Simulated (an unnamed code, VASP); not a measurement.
# V (V wire along [100], 5 atoms a period) in two plane-wave programs, part 2 of 2

One calculation is typed for both programs; each brings its own data sets. How far apart do they land? Of the first pair: The structure shown is the start of the unnamed-code relaxation below; VASP solves that cell, so the two are compared at the walk's first step.

VASP 6.6.1 and the unnamed code.

So far: Starting point; the unnamed code: relaxation, PBE; VASP: single point, PBE, start cell, pair 1.

### Step 3. VASP: single point, PBE, start cell, pair 1 (continued)

Level of this step: PBE, no spin polarisation; plane waves and PAW (V_sv) (VASP).

Numbers of over 12 decimals in the logs are rounded to 6 here.

From OUTCAR (step 3):

```text
ion  position               nearest neighbor table
   1  0.500  0.500  0.000-   2 2.59   3 2.59   4 2.59   5 2.59   2 2.59   3 2.59   4 2.59   5 2.59

  LATTYP: Found a simple tetragonal cell.
 ALAT       =     9.7900000000
 C/A-ratio  =     0.3054136874

 Subroutine GETGRP returns: Found 16 space group operations
 (whereof 16 operations were pure point group operations)

The static configuration has the point symmetry D_4h.

 Found     14 irreducible k-points:

   k-points           NKPTS =     14   k-points in BZ     NKDIM =     14   number of bands    NBANDS=     40

   dimension x,y,z NGX =    64 NGY =   64 NGZ =   20
   dimension x,y,z NGXF=   128 NGYF=  128 NGZF=   40

   ENCUT  =  400.0 eV  29.40 Ry    5.42 a.u.  15.97 15.97  4.88*2*pi/ulx,y,z

   NELECT =      65.0000    total number of electrons

 k-points in reciprocal lattice and weights: Automatic mesh
   0.00000000  0.00000000  0.00000000       0.037
   0.00000000  0.00000000  0.03703704       0.074
   0.00000000  0.00000000  0.07407407       0.074
   0.00000000  0.00000000  0.11111111       0.074
   0.00000000  0.00000000  0.14814815       0.074
   0.00000000  0.00000000  0.18518519       0.074
   0.00000000  0.00000000  0.22222222       0.074
   0.00000000  0.00000000  0.25925926       0.074
   0.00000000  0.00000000  0.29629630       0.074
[...]
0.00000000  0.00000000  0.44444444       0.074
   0.00000000  0.00000000  0.48148148       0.074

 average (electrostatic) potential at core
       1 -80.0758       2 -80.5352       3 -80.5352       4 -80.5352       5 -80.5352

 E-fermi :   0.0814

 k-point     1 :       0.0000    0.0000    0.0000
  band No.  band energies     occupation
    ...
     29      -0.5380      1.99999
     30      -0.2194      1.99514
     31      -0.2194      1.99514
     32       0.0276      1.49188
     33       0.0276      1.49188
     34       0.2689      0.04596
     35       0.4386      0.00158
     36       0.4386      0.00158
     37       0.4434      0.00143
     38       0.4741      0.00078
    ...

 k-point     2 :       0.0000    0.0000    0.0370
  band No.  band energies     occupation
    ...
     29      -0.5447      1.99999
     30      -0.2540      1.99756
     31      -0.2540      1.99756
     32       0.0699      1.11503
     33       0.0699      1.11503
     34       0.2423      0.07703
     35       0.3890      0.00425
     36       0.4502      0.00125
     37       0.4502      0.00125
     38       0.4824      0.00066
    ...

 k-point     3 :       0.0000    0.0000    0.0741
  band No.  band energies     occupation
    ...
     27      -0.6795      2.00000
     28      -0.5747      2.00000
     29      -0.5747      2.00000
     30      -0.3005      1.99904
     31      -0.3005      1.99904
     32       0.1463      0.42895
     33       0.1463      0.42895
     34       0.1738      0.27227
     35       0.2649      0.04966
     36       0.4859      0.00061
    ...

  Total      -11.7943666    -11.7943666    -12.9025024     -0.0000000      0.0000000      0.0000000
  in kB      -65.9399527    -65.9399527    -72.1353195     -0.0000000      0.0000000      0.0000000
  external PRESSURE =     -68.0050750 kB  Pullay stress =       0.0000000 kB

  energy-cutoff  :      400.00
  volume of cell :      286.57
      direct lattice vectors                 reciprocal lattice vectors
     9.790000000  0.000000000  0.000000000     0.102145046  0.000000000  0.000000000
     0.000000000  9.790000000  0.000000000     0.000000000  0.102145046  0.000000000
     0.000000000  0.000000000  2.990000000     0.000000000  0.000000000  0.334448161

 POSITION                                       TOTAL-FORCE (eV/Angst)
 -----------------------------------------------------------------------------------
      4.89500      4.89500      0.00000        -0.000000      0.000000      0.000000
      3.40000      3.40000      1.49500         1.814933      1.814933      0.000000
      3.40000      6.39000      1.49500         1.814933     -1.814933     -0.000000
      6.39000      3.40000      1.49500        -1.814933      1.814933      0.000000
      6.39000      6.39000      1.49500        -1.814933     -1.814933      0.000000
 -----------------------------------------------------------------------------------
    total drift:                                0.000000      0.000000      0.000000

  FREE ENERGIE OF THE ION-ELECTRON SYSTEM (eV)
  ---------------------------------------------------
  free  energy   TOTEN  =       -33.2663817871 eV

  energy  without entropy=      -33.1374710297  energy(sigma->0) =      -33.20192641

 total charge
# of ion       s       p       d       tot
------------------------------------------
    1        2.346   6.191   3.070  11.607
    2        2.292   6.048   2.993  11.333
    3        2.292   6.048   2.993  11.333
    4        2.292   6.048   2.993  11.333
    5        2.292   6.048   2.993  11.333
--------------------------------------------------
tot         11.515  30.381  15.043  56.939

[... 3 further parts left out ...]
```

This run has no spin polarisation, so a moment on V, if there is one, isn't seen. Its electron count is odd, so without a moment it is a metal by construction.

### Step 4. Differences

Known differences besides the potentials themselves: the cutoff is 420 eV in the unnamed code and 400 eV in VASP. Total energies have different zeros and are not compared.

Forces (eV/Å; atoms numbered as in POSCAR):

```
atom        unnamed x, y, z           VASP x, y, z
  V1    0.000, 0.000, 0.000    0.000, 0.000, 0.000
  V2    1.826, 1.826, 0.000    1.815, 1.815, 0.000
  V3   1.826, -1.826, 0.000   1.815, -1.815, 0.000
  V4   -1.826, 1.826, 0.000   -1.815, 1.815, 0.000
  V5  -1.826, -1.826, 0.000  -1.815, -1.815, 0.000
```

The forces differ by 8.1 meV/Å r.m.s., which is 0.6 % of the r.m.s. force of 1.325 eV/Å (both taken over all components).

### Step 5. The unnamed code: relaxation, PBE

This run makes the geometry at which the two programs are then compared. The cell compared in this pair holds 274.98 Å³, against 286.57 Å³ for the pair before.

The structure compared here is the end of the unnamed-code relaxation.

This is the run of step 2 again, met here at its other cell.

### Step 6. VASP: single point, PBE, cell relaxed in part, pair 2

The same cell, functional, mesh and smearing now go to VASP, with its own data sets.

Input file INCAR:

```
SYSTEM = V
PREC = Accurate
ENCUT = 500
EDIFF = 1E-06
NELM = 120
ISMEAR = -1
SIGMA = 0.05
LREAL = .FALSE.
ALGO = Normal
GGA = PE
NBANDS = 40
LASPH = .TRUE.
LORBIT = 11
LWAVE = .FALSE.
LCHARG = .FALSE.
ISIF = 2
GGA_COMPAT = .FALSE.
KPAR = 2
```

Input file POSCAR:

```
V
1.0
    9.7900000000      0.0000000000      0.0000000000
    0.0000000000      9.7900000000      0.0000000000
    0.0000000000      0.0000000000      2.8690604506
V
5
Direct
    0.5000000000      0.5000000000      0.0000000000
    0.3661048899      0.3661048899      0.5000000000
    0.3661048899      0.6338951101      0.5000000000
    0.6338951101      0.3661048899      0.5000000000
    0.6338951101      0.6338951101      0.5000000000
```

Input file KPOINTS:

```
Automatic mesh
0
Gamma
1 1 27
0 0 0
```

PAW data sets: V_sv (PBE family, release 64).

On the command line:

```bash
$ mpirun -np 2 vasp_std
```

The log of the run:

```text
[... set-up lines as in an earlier step ...]
 entering main loop
       N       E                     dE             d eps       ncg     rms          rms(c)
DAV:   1     0.754758518493E+03    0.75476E+03   -0.39912E+04  1552   0.139E+03
DAV:   2    -0.127613272153E+02   -0.76752E+03   -0.75348E+03  1160   0.487E+02
DAV:   3    -0.458582286500E+02   -0.33097E+02   -0.31742E+02  1544   0.108E+02
DAV:   4    -0.468900269709E+02   -0.10318E+01   -0.99998E+00  1464   0.153E+01
[...]
DAV:  19    -0.351065860576E+02   -0.42409E-05   -0.56366E-06  1128   0.176E-02    0.133E-02
DAV:  20    -0.351065848600E+02    0.11976E-05   -0.12907E-05  1304   0.213E-02    0.100E-03
DAV:  21    -0.351065847663E+02    0.93689E-07   -0.25592E-07   776   0.422E-03
   1 F= -.35106585E+02 E0= -.35049980E+02  d E =-.113210E+00
```

From OUTCAR (step 6):

```text
  Total       -0.0448623     -0.0448623      0.1716695      0.0000000      0.0000000      0.0000000
  in kB       -0.2613888     -0.2613888      1.0002272      0.0000000      0.0000000      0.0000000
  external PRESSURE =       0.1591499 kB  Pullay stress =       0.0000000 kB

 POSITION                                       TOTAL-FORCE (eV/Angst)
 -----------------------------------------------------------------------------------
      4.89500      4.89500      0.00000         0.000000      0.000000      0.000000
      3.58417      3.58417      1.43453        -0.048830     -0.048830      0.000000
      3.58417      6.20583      1.43453        -0.048830      0.048830      0.000000
      6.20583      3.58417      1.43453         0.048830     -0.048830     -0.000000
      6.20583      6.20583      1.43453         0.048830      0.048830     -0.000000
 -----------------------------------------------------------------------------------
    total drift:                                0.000000      0.000000     -0.000000

  FREE ENERGIE OF THE ION-ELECTRON SYSTEM (eV)
  ---------------------------------------------------
  free  energy   TOTEN  =       -35.1065847663 eV

  energy  without entropy=      -34.9933744123  energy(sigma->0) =      -35.04997959

[... 1 part as in an earlier step ...]

[... 2 further parts left out ...]
[key lines of the parts left out:]
E-fermi :   0.2046
```

### Step 7. Differences

What differs besides the data sets and the points named for the pairs above, as far as they apply: the cutoff is 420 eV in the unnamed code and 500 eV in VASP; the unnamed code's pressure holds a Pulay correction, VASP's none. Total energies have different zeros and are not compared.

Both answers:

```
      quantity  unnamed  VASP  difference
pressure (GPa)   -0.08  0.02       -0.09
```

Forces (eV/Å; atoms numbered as in POSCAR):

```csv
atom,"unnamed code x, y, z","VASP x, y, z"
V1,"0.000, 0.000, 0.000","0.000, 0.000, 0.000"
V2,"-0.003, -0.003, 0.000","-0.049, -0.049, 0.000"
V3,"-0.003, 0.003, 0.000","-0.049, 0.049, 0.000"
V4,"0.003, -0.003, 0.000","0.049, -0.049, 0.000"
V5,"0.003, 0.003, 0.000","0.049, 0.049, 0.000"
```

The forces differ by 33 meV/Å r.m.s., where the r.m.s. force is 0.002 eV/Å in the unnamed code and 0.036 eV/Å in VASP: the atoms lie near their places of rest in the unnamed code, so a percentage would say little (all taken over all components).

### Step 8. Results

| Property | Result |
| --- | --- |
| r.m.s. force difference (single point, PBE, start cell, pair 1) | 0.61 % of the r.m.s. force |
| r.m.s. force difference (single point, PBE, cell relaxed in part, pair 2) | 33 meV/Å |

What this shows: The r.m.s. force difference is 33 meV/Å (single point, PBE, cell relaxed in part, pair 2), beyond the 12 meV/Å picked in this series as the mark of a large difference. What causes the difference of the single point, PBE, cell relaxed in part, pair 2 pair stays open here. How closely two codes agree says nothing of how well the functional describes the real material.

[Lines on the potential files, build, host, timing and source positions are cut from VASP's logs without a mark.]

[Logs are printed without paths, hosts, clocks, repeated set-up lines and the standing remarks that a program may print on its own settings, such as how far it seeks lower states.]

[Hosts, paths, dates, database ids (printed as entryN), source tags and the programs' standing remarks are cut or masked in the printed files.]

[VASP runs that did not converge can be left out without a line of their own.]
